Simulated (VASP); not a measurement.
Computed with PBEsol GGA, VASP's PBE PAW potentials (set 64) (plane waves; VASP).

A VASP calculation is set up with these files.

KPOINTS:
```
Automatic
0
G
3 3 3
```

**POSCAR**
```
Mg
1
    6.3820511184   -11.0540385768     0.0000000000
    6.3820511184    11.0540385768     0.0000000000
    0.0000000000     0.0000000000    10.1831439514
Mg
64
Direct
  0.0833332500   0.1666667500   0.1250000000
  0.0833332500   0.1666667500   0.6250000000
  0.0833332500   0.4166667500   0.1250000000
  0.0833332500   0.4166667500   0.6250000000
  0.0833332500   0.6666667500   0.1250000000
  0.0833332500   0.6666667500   0.6250000000
  0.0833332500   0.9166667500   0.1250000000
  0.0833332500   0.9166667500   0.6250000000
  0.3333332500   0.1666667500   0.1250000000
  0.3333332500   0.1666667500   0.6250000000
  0.3333332500   0.4166667500   0.1250000000
  0.3333332500   0.4166667500   0.6250000000
  0.3333332500   0.6666667500   0.1250000000
  0.3333332500   0.6666667500   0.6250000000
  0.3333332500   0.9166667500   0.1250000000
  0.3333332500   0.9166667500   0.6250000000
  0.5833332500   0.1666667500   0.1250000000
  0.5833332500   0.1666667500   0.6250000000
  0.5833332500   0.4166667500   0.1250000000
  0.5833332500   0.4166667500   0.6250000000
  0.5833332500   0.6666667500   0.1250000000
  0.5833332500   0.6666667500   0.6250000000
  0.5833332500   0.9166667500   0.1250000000
  0.5833332500   0.9166667500   0.6250000000
  0.8333332500   0.1666667500   0.1250000000
  0.8333332500   0.1666667500   0.6250000000
  0.8333332500   0.4166667500   0.1250000000
  0.8333332500   0.4166667500   0.6250000000
  0.8333332500   0.6666667500   0.1250000000
  0.8333332500   0.6666667500   0.6250000000
  0.8333332500   0.9166667500   0.1250000000
  0.8333332500   0.9166667500   0.6250000000
  0.1666667500   0.0833332500   0.3750000000
  0.1666667500   0.0833332500   0.8750000000
  0.1666667500   0.3333332500   0.3750000000
  0.1666667500   0.3333332500   0.8750000000
  0.1666667500   0.5833332500   0.3750000000
  0.1666667500   0.5833332500   0.8750000000
  0.1666667500   0.8333332500   0.3750000000
  0.1666667500   0.8333332500   0.8750000000
  0.4166667500   0.0833332500   0.3750000000
  0.4166667500   0.0833332500   0.8750000000
  0.4166667500   0.3333332500   0.3750000000
  0.4166667500   0.3333332500   0.8750000000
  0.4166667500   0.5833332500   0.3750000000
  0.4166667500   0.5833332500   0.8750000000
  0.4166667500   0.8333332500   0.3750000000
  0.4166667500   0.8333332500   0.8750000000
  0.6666667500   0.0833332500   0.3750000000
  0.6666667500   0.0833332500   0.8750000000
  0.6666667500   0.3333332500   0.3750000000
  0.6666667500   0.3333332500   0.8750000000
  0.6666667500   0.5833332500   0.3750000000
  0.6666667500   0.5833332500   0.8750000000
  0.6666667500   0.8333332500   0.3750000000
  0.6666667500   0.8333332500   0.8750000000
  0.9166667500   0.0833332500   0.3750000000
  0.9166667500   0.0833332500   0.8750000000
  0.9166667500   0.3333332500   0.3750000000
  0.9166667500   0.3333332500   0.8750000000
  0.9166667500   0.5833332500   0.3750000000
  0.9166667500   0.5833332500   0.8750000000
  0.9166667500   0.8333332500   0.3750000000
  0.9166667500   0.8333332500   0.8750000000
```

QPOINTS:
```
k-points along high-symmetry lines
8
Line-mode
Cartesian
  0.000000   0.000000   0.000000 ! GAMMA
  0.156689   0.090465   0.000000 ! M

  0.156689   0.090465   0.000000 ! M
  0.104460   0.180929   0.000000 ! K

  0.104460   0.180929   0.000000 ! K
  0.000000   0.000000   0.000000 ! GAMMA

  0.000000   0.000000   0.000000 ! GAMMA
  0.000000   0.000000   0.098201 ! A

  0.000000   0.000000   0.098201 ! A
  0.156689   0.090465   0.098201 ! L

  0.156689   0.090465   0.098201 ! L
  0.104460   0.180929   0.098201 ! H

  0.104460   0.180929   0.098201 ! H
  0.000000   0.000000   0.098201 ! A

  0.156689   0.090465   0.098201 ! L
  0.156689   0.090465   0.000000 ! M

  0.104460   0.180929   0.098201 ! H
  0.104460   0.180929   0.000000 ! K
```

**INCAR**
```
LASPH = T   ! aspherical one-centre terms
LWAVE = F
GGA = PS   ! PBEsol
LCHARG = F
ISMEAR = 1   ! Methfessel-Paxton
SIGMA = 0.1   ! width (eV)
EDIFF = 1E-7
POTIM = 0.015   ! step
SYSTEM = Mg
ENCUT = 400   ! plane-wave cut-off (eV)
LREAL = F   ! projection in real space or not
NSW = 1
ALGO = Normal   ! blocked Davidson
NFREE = 2
IBRION = 6
PREC = Accurate
ISIF = 2
NELM = 100
LPHON_DISPERSION = T
```

POTCAR, in this order: Mg (PBE.64 set). Program: vasp_std.

Output of the run:

**OSZICAR**
```
       N       E                     dE             d eps       ncg     rms          rms(c)
DAV:   1     0.102274486712E+03    0.10227E+03   -0.32050E+04  1164   0.789E+02
DAV:   2    -0.985759299254E+02   -0.20085E+03   -0.18526E+03  1348   0.957E+01
DAV:   3    -0.110748647904E+03   -0.12173E+02   -0.11513E+02  1456   0.185E+01
DAV:   4    -0.111028591440E+03   -0.27994E+00   -0.27733E+00  1384   0.292E+00
DAV:   5    -0.111032951464E+03   -0.43600E-02   -0.43529E-02  1438   0.399E-01    0.544E+00
DAV:   6    -0.110698125419E+03    0.33483E+00   -0.17396E-02  1368   0.432E-01    0.347E+00
DAV:   7    -0.110394811179E+03    0.30331E+00   -0.67660E-02  1311   0.771E-01    0.166E-01
DAV:   8    -0.110394653553E+03    0.15763E-03   -0.54571E-04  1456   0.578E-02    0.316E-02
DAV:   9    -0.110394619493E+03    0.34060E-04   -0.26779E-05  1390   0.120E-02    0.277E-03
DAV:  10    -0.110394616244E+03    0.32488E-05   -0.26428E-07  1168   0.128E-03    0.721E-04
DAV:  11    -0.110394616239E+03    0.53822E-08   -0.18192E-08   848   0.366E-04
   1 F= -.11039462E+03 E0= -.11038548E+03  d E =-.274180E-01
 Found     2 degrees of freedom:
       N       E                     dE             d eps       ncg     rms          rms(c)
DAV:   1    -0.110394295399E+03    0.32085E-03   -0.96286E-03  2118   0.248E-01    0.169E-02
DAV:   2    -0.110394299896E+03   -0.44967E-05   -0.26944E-04  2256   0.382E-02    0.913E-03
DAV:   3    -0.110394298678E+03    0.12174E-05   -0.11852E-05  2368   0.755E-03    0.422E-03
DAV:   4    -0.110394298961E+03   -0.28265E-06   -0.14646E-06  2288   0.276E-03    0.157E-03
DAV:   5    -0.110394299018E+03   -0.56706E-07   -0.77169E-08  1328   0.714E-04
   2 F= -.11039430E+03 E0= -.11038516E+03  d E =-.274166E-01
       N       E                     dE             d eps       ncg     rms          rms(c)
DAV:   1    -0.110394301080E+03   -0.21189E-05   -0.30377E-02  2012   0.417E-01    0.338E-02
DAV:   2    -0.110394302377E+03   -0.12970E-05   -0.92073E-04  2240   0.699E-02    0.182E-02
DAV:   3    -0.110394297651E+03    0.47262E-05   -0.48143E-05  2328   0.149E-02    0.840E-03
DAV:   4    -0.110394298804E+03   -0.11534E-05   -0.57824E-06  2312   0.551E-03    0.317E-03
DAV:   5    -0.110394299030E+03   -0.22582E-06   -0.31735E-07  1864   0.142E-03    0.628E-04
DAV:   6    -0.110394299015E+03    0.14463E-07   -0.63083E-08  1320   0.526E-04
   3 F= -.11039430E+03 E0= -.11038516E+03  d E =-.274166E-01
       N       E                     dE             d eps       ncg     rms          rms(c)
DAV:   1    -0.110394273941E+03    0.25089E-04   -0.19381E-02  1371   0.343E-01    0.225E-02
DAV:   2    -0.110394289691E+03   -0.15749E-04   -0.52343E-04  1644   0.543E-02    0.129E-02
DAV:   3    -0.110394281667E+03    0.80240E-05   -0.20890E-05  1604   0.104E-02    0.610E-03
DAV:   4    -0.110394277467E+03    0.41992E-05   -0.61616E-06  1644   0.507E-03    0.194E-03
DAV:   5    -0.110394275595E+03    0.18722E-05   -0.21885E-06  1572   0.308E-03    0.612E-04
DAV:   6    -0.110394274850E+03    0.74537E-06   -0.73204E-07  1708   0.187E-03    0.358E-04
DAV:   7    -0.110394274316E+03    0.53396E-06   -0.48132E-07  1420   0.154E-03    0.130E-04
DAV:   8    -0.110394274165E+03    0.15104E-06   -0.19003E-07  1132   0.106E-03    0.902E-05
DAV:   9    -0.110394274076E+03    0.88435E-07   -0.90591E-08  1028   0.772E-04
   4 F= -.11039427E+03 E0= -.11038514E+03  d E =-.274125E-01
       N       E                     dE             d eps       ncg     rms          rms(c)
DAV:   1    -0.110394294339E+03   -0.20174E-04   -0.34220E-02  1360   0.439E-01    0.360E-02
DAV:   2    -0.110394279862E+03    0.14478E-04   -0.10166E-03  1604   0.710E-02    0.190E-02
DAV:   3    -0.110394272830E+03    0.70320E-05   -0.54756E-05  1619   0.153E-02    0.877E-03
DAV:   4    -0.110394273824E+03   -0.99470E-06   -0.66928E-06  1652   0.565E-03    0.340E-03
DAV:   5    -0.110394274079E+03   -0.25521E-06   -0.41266E-07  1435   0.157E-03    0.844E-04
DAV:   6    -0.110394274063E+03    0.16742E-07   -0.71419E-08   956   0.524E-04
   5 F= -.11039427E+03 E0= -.11038514E+03  d E =-.274125E-01
```

### OUTCAR
```
------------------------ aborting loop because EDIFF is reached ----------------------------------------
  FORCE on cell =-STRESS in cart. coord.  units (eV):
  Direction    XX          YY          ZZ          XY          YZ          ZX
  --------------------------------------------------------------------------------------
  Total        0.4815279      0.4815281      1.2079676      0.0000000      0.0000000      0.0000000
  in kB        0.5369563      0.5369564      1.3470159      0.0000000      0.0000000      0.0000000
  external PRESSURE =       0.8069762 kB  Pullay stress =       0.0000000 kB
  volume of cell :     1436.79
      direct lattice vectors                 reciprocal lattice vectors
     6.382051118-11.054038577  0.000000000     0.078344719 -0.045232337  0.000000000
     6.382051118 11.054038577  0.000000000     0.078344719  0.045232337  0.000000000
     0.000000000  0.000000000 10.183143951     0.000000000  0.000000000  0.098201499
 POSITION                                       TOTAL-FORCE (eV/Angst)
 -----------------------------------------------------------------------------------
      1.59551      0.92117      1.25789         0.000000      0.000000      0.045667
      1.59551      0.92117      6.36446         0.000000     -0.000000     -0.002149
      3.19103      3.68468      1.27289        -0.000014     -0.000024     -0.000174
      3.19103      3.68468      6.36446         0.000002      0.000001      0.000440
      4.78654      6.44819      1.27289         0.000001     -0.000001      0.000163
      4.78654      6.44819      6.36446         0.000001     -0.000000      0.000175
      6.38205      9.21170      1.27289         0.000014      0.000024     -0.000174
      6.38205      9.21170      6.36446        -0.000000     -0.000002      0.000440
      3.19103     -1.84234      1.27289        -0.000014      0.000024     -0.000174
      3.19103     -1.84234      6.36446         0.000000     -0.000002      0.000440
      4.78654      0.92117      1.27289        -0.000028      0.000000     -0.000174
      4.78654      0.92117      6.36446         0.000002      0.000001      0.000440
      6.38205      3.68468      1.27289        -0.000002     -0.000001      0.000084
      6.38205      3.68468      6.36446        -0.000000     -0.000000     -0.000023
      7.97756      6.44819      1.27289         0.000000      0.000003      0.000084
      7.97756      6.44819      6.36446         0.000000      0.000000     -0.000023
      4.78654     -4.60585      1.27289        -0.000001     -0.000001      0.000163
      4.78654     -4.60585      6.36446        -0.000001     -0.000000      0.000175
      6.38205     -1.84234      1.27289        -0.000003      0.000002      0.000085
      6.38205     -1.84234      6.36446         0.000000     -0.000000     -0.000023
      7.97756      0.92117      1.27289         0.000000      0.000001      0.000163
      7.97756      0.92117      6.36446         0.000000      0.000001      0.000175
      9.57308      3.68468      1.27289         0.000002     -0.000001      0.000084
      9.57308      3.68468      6.36446         0.000000     -0.000000     -0.000023
      6.38205     -7.36936      1.27289         0.000014     -0.000024     -0.000174
      6.38205     -7.36936      6.36446        -0.000002      0.000001      0.000440
      7.97756     -4.60585      1.27289         0.000000     -0.000004      0.000085
      7.97756     -4.60585      6.36446         0.000000      0.000000     -0.000023
      9.57308     -1.84234      1.27289         0.000003      0.000002      0.000085
      9.57308     -1.84234      6.36446        -0.000000     -0.000000     -0.000023
     11.16859      0.92117      1.27289         0.000028      0.000000     -0.000174
     11.16859      0.92117      6.36446        -0.000002      0.000001      0.000440
      1.59551     -0.92117      3.81868         0.000000      0.005694     -0.007263
      1.59551     -0.92117      8.91025         0.000000     -0.005959     -0.007564
      3.19103      1.84234      3.81868        -0.004931     -0.002847     -0.007263
      3.19103      1.84234      8.91025         0.005161      0.002979     -0.007564
      4.78654      4.60585      3.81868         0.000084     -0.000025     -0.000204
      4.78654      4.60585      8.91025        -0.000081      0.000026     -0.000206
      6.38205      7.36936      3.81868         0.000064     -0.000060     -0.000204
      6.38205      7.36936      8.91025        -0.000063      0.000058     -0.000206
      3.19103     -3.68468      3.81868        -0.000064     -0.000060     -0.000204
      3.19103     -3.68468      8.91025         0.000063      0.000058     -0.000206
      4.78654     -0.92117      3.81868         0.000172     -0.000099      0.000232
      4.78654     -0.92117      8.91025        -0.000180      0.000104      0.000236
      6.38205      1.84234      3.81868         0.000020      0.000085     -0.000204
      6.38205      1.84234      8.91025        -0.000018     -0.000083     -0.000206
      7.97756      4.60585      3.81868         0.000000     -0.000000      0.000041
      7.97756      4.60585      8.91025         0.000000      0.000000      0.000038
      4.78654     -6.44819      3.81868        -0.000084     -0.000025     -0.000204
      4.78654     -6.44819      8.91025         0.000081      0.000026     -0.000206
      6.38205     -3.68468      3.81868         0.000016      0.000009     -0.000174
      6.38205     -3.68468      8.91025        -0.000015     -0.000009     -0.000172
      7.97756     -0.92117      3.81868         0.000000     -0.000018     -0.000174
      7.97756     -0.92117      8.91025         0.000000      0.000018     -0.000172
      9.57308      1.84234      3.81868        -0.000020      0.000085     -0.000204
      9.57308      1.84234      8.91025         0.000018     -0.000083     -0.000206
      6.38205     -9.21170      3.81868         0.004931     -0.002847     -0.007263
      6.38205     -9.21170      8.91025        -0.005161      0.002979     -0.007564
      7.97756     -6.44819      3.81868         0.000000      0.000198      0.000232
      7.97756     -6.44819      8.91025         0.000000     -0.000208      0.000236
      9.57308     -3.68468      3.81868        -0.000016      0.000009     -0.000174
      9.57308     -3.68468      8.91025         0.000015     -0.000009     -0.000172
     11.16859     -0.92117      3.81868        -0.000172     -0.000099      0.000232
     11.16859     -0.92117      8.91025         0.000180      0.000104      0.000236
 -----------------------------------------------------------------------------------
    total drift:                               -0.000000     -0.000104     -0.000012
  FREE ENERGIE OF THE ION-ELECTRON SYSTEM (eV)
  ---------------------------------------------------
  free  energy   TOTEN  =      -110.3942740628 eV

  energy  without entropy=     -110.3668615369  energy(sigma->0) =     -110.38513655
```
(Selected blocks of OUTCAR.)

The cell is a supercell, built from Mg (hcp).
